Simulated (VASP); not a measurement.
All values below come from PBE GGA + U (Dudarev), VASP's PBE PAW potentials (set 64) (plane waves; VASP).

Input for VASP

**INCAR**
```
SYSTEM  =  MnSb
PREC  =  Accurate; ENCUT  =  400; LREAL  =  .FALSE.
LASPH  =  .TRUE.
EDIFF  =  1E-6; NELM  =  100; ALGO  =  Normal
LMAXMIX  =  2
ISMEAR  =  1; SIGMA  =  0.1
GGA  =  PE
MAGMOM  =  2*3.6 2*0.0
ISPIN  =  2
LDAUL  =  2 -1
LDAUU  =  5.0 0
LDAUJ  =  0 0
LDAU  =  .TRUE.; LDAUTYPE  =  2; LDAUPRINT  =  1
ISIF  =  2
LWAVE  =  .FALSE.; LCHARG  =  .FALSE.; LORBIT  =  10
```

### POSCAR
```
MnSb
1
    2.1063000000    -3.6482190000     0.0000000000
    2.1063000000     3.6482190000     0.0000000000
    0.0000000000     0.0000000000     5.9058000000
Mn Sb
2 2
Direct
  0.0000000000   0.0000000000   0.5000000000
  0.0000000000   0.0000000000   0.0000000000
  0.3333330000   0.6666670000   0.2500000000
  0.6666670000   0.3333330000   0.7500000000
```

KPOINTS:
```
kpoints
0
Gamma
8 8 5
```

POTCAR, in this order: Mn_pv Sb (PBE.64 set). Program: vasp_std.

Output of the run:

**OSZICAR**
```
       N       E                     dE             d eps       ncg     rms          rms(c)
DAV:   1     0.271179041264E+03    0.27118E+03   -0.16798E+04  3640   0.111E+03
DAV:   2    -0.484500705767E+01   -0.27602E+03   -0.26576E+03  3230   0.334E+02
DAV:   3    -0.191511045663E+02   -0.14306E+02   -0.13891E+02  3762   0.831E+01
DAV:   4    -0.194569581412E+02   -0.30585E+00   -0.30463E+00  3482   0.116E+01
DAV:   5    -0.194628772853E+02   -0.59191E-02   -0.59183E-02  3646   0.195E+00    0.132E+01
DAV:   6    -0.215770622631E+02   -0.21142E+01   -0.27224E+01  3318   0.524E+01    0.186E+01
DAV:   7    -0.217452508373E+02   -0.16819E+00   -0.31650E+00  3302   0.180E+01    0.745E+00
DAV:   8    -0.216944499594E+02    0.50801E-01   -0.43492E-01  3726   0.648E+00    0.392E+00
DAV:   9    -0.216964368810E+02   -0.19869E-02   -0.91545E-02  3458   0.233E+00    0.940E-01
DAV:  10    -0.216958572057E+02    0.57968E-03   -0.23725E-02  3478   0.147E+00    0.319E-01
DAV:  11    -0.216965351475E+02   -0.67794E-03   -0.24019E-03  3312   0.279E-01    0.152E-01
DAV:  12    -0.216965908800E+02   -0.55732E-04   -0.19737E-04  3574   0.139E-01    0.558E-02
DAV:  13    -0.216965971032E+02   -0.62232E-05   -0.75547E-05  3474   0.666E-02    0.182E-02
DAV:  14    -0.216966001761E+02   -0.30729E-05   -0.52562E-06  3306   0.161E-02    0.711E-03
DAV:  15    -0.216965985667E+02    0.16094E-05   -0.14336E-06  2456   0.756E-03    0.360E-03
DAV:  16    -0.216965991535E+02   -0.58683E-06   -0.42976E-07  1678   0.427E-03
   1 F= -.21696599E+02 E0= -.21697208E+02  d E =0.182791E-02  mag=     8.1784
```

File OUTCAR:
```
------------------------ aborting loop because EDIFF is reached ----------------------------------------
  FORCE on cell =-STRESS in cart. coord.  units (eV):
  Direction    XX          YY          ZZ          XY          YZ          ZX
  --------------------------------------------------------------------------------------
  Total        2.3276072      2.3276077      3.4928591      0.0000000     -0.0000000      0.0000000
  in kB       41.0875656     41.0875742     61.6569142      0.0000000     -0.0000000      0.0000000
  external PRESSURE =      47.9440180 kB  Pullay stress =       0.0000000 kB
  volume of cell :       90.76
      direct lattice vectors                 reciprocal lattice vectors
     2.106300000 -3.648219000  0.000000000     0.237383089 -0.137053176  0.000000000
     2.106300000  3.648219000  0.000000000     0.237383089  0.137053176  0.000000000
     0.000000000  0.000000000  5.905800000     0.000000000  0.000000000  0.169325070
 POSITION                                       TOTAL-FORCE (eV/Angst)
 -----------------------------------------------------------------------------------
      0.00000      0.00000      2.95290        -0.000000     -0.000000      0.000000
      0.00000      0.00000      0.00000        -0.000000      0.000000      0.000000
      2.10630      1.21608      1.47645         0.000000      0.000000      0.000000
      2.10630     -1.21608      4.42935         0.000000      0.000000      0.000000
 -----------------------------------------------------------------------------------
    total drift:                                0.000000      0.000000      0.000000
  FREE ENERGIE OF THE ION-ELECTRON SYSTEM (eV)
  ---------------------------------------------------
  free  energy   TOTEN  =       -21.6965991535 eV

  energy  without entropy=      -21.6984270674  energy(sigma->0) =      -21.69720846

 total charge

# of ion       s       p       d       tot
------------------------------------------
    1        0.280   6.219   4.903  11.403
    2        0.280   6.219   4.903  11.403
    3        1.156   1.310   0.028   2.495
    4        1.156   1.310   0.028   2.495
--------------------------------------------------
tot          2.872  15.059   9.863  27.794

 magnetization (x)

# of ion       s       p       d       tot
------------------------------------------
    1        0.047   0.031   4.260   4.338
    2        0.047   0.031   4.260   4.338
    3        0.015  -0.246   0.003  -0.227
    4        0.015  -0.246   0.003  -0.227
--------------------------------------------------
tot          0.125  -0.430   8.527   8.222
```
(Selected blocks of OUTCAR.)

OUTCAR:
```
 val. band max:        7.3192086664   @ k =   0.5000  -0.0000   0.4000

 cond. band min:       7.3840137026   @ k =   0.1250   0.1250   0.4000


 Fermi energy:         7.3266704312

 spin component 1

 k-point     1 :       0.0000    0.0000    0.0000
  band No.  band energies     occupation
      1     -43.6180      1.00000
      2     -43.5991      1.00000
      3     -43.5990      1.00000
      4     -43.5933      1.00000
      5     -43.5933      1.00000
      6     -43.5564      1.00000
      7      -3.9576      1.00000
      8      -1.1764      1.00000
      9       1.1678      1.00000
     10       1.2593      1.00000
     11       1.3762      1.00000
     12       1.3762      1.00000
     13       1.7342      1.00000
     14       1.7342      1.00000
     15       1.9975      1.00000
     16       1.9975      1.00000
     17       2.4107      1.00000
     18       2.4107      1.00000
     19       4.0330      1.00000
     20       7.6677     -0.00001
     21       7.6678     -0.00001
     22       8.6017     -0.00000
     23       8.6017     -0.00000
     24       9.7969      0.00000
     25       9.9691      0.00000
     26      10.5472      0.00000

 k-point     2 :       0.1250   -0.0000    0.0000
  band No.  band energies     occupation
      1     -43.6178      1.00000
      2     -43.5991      1.00000
      3     -43.5991      1.00000
      4     -43.5933      1.00000
      5     -43.5933      1.00000
      6     -43.5562      1.00000
      7      -3.7984      1.00000
      8      -1.2339      1.00000
      9       1.2552      1.00000
     10       1.3117      1.00000
     11       1.3942      1.00000
     12       1.5465      1.00000
     13       1.7059      1.00000
     14       1.7411      1.00000
     15       1.9674      1.00000
     16       2.0199      1.00000
     17       2.3955      1.00000
     18       2.4102      1.00000
     19       4.0502      1.00000
     20       6.1984      1.00000
...
```

The moments were started parallel, and other spin orders were not tried in this run. Unless said otherwise, spin-orbit coupling is left out, though it shifts the bands of the heavy elements here.

The compound is MnSb in the NiAs type structure. It is a metal in this run: the "val. band max" and "cond. band min" in OUTCAR are only the mesh levels just below and above the Fermi energy, not the edges of a gap. The cell was not relaxed at this level and is slightly larger than the measured one. The run is one of a series of settings (LDAU = .TRUE., LDAUJ = 0 0, LDAUL = 2 -1, LDAUTYPE = 2, LDAUU = 5.0 0, LMAXMIX = 2 against the base run), some of them coarse on purpose.
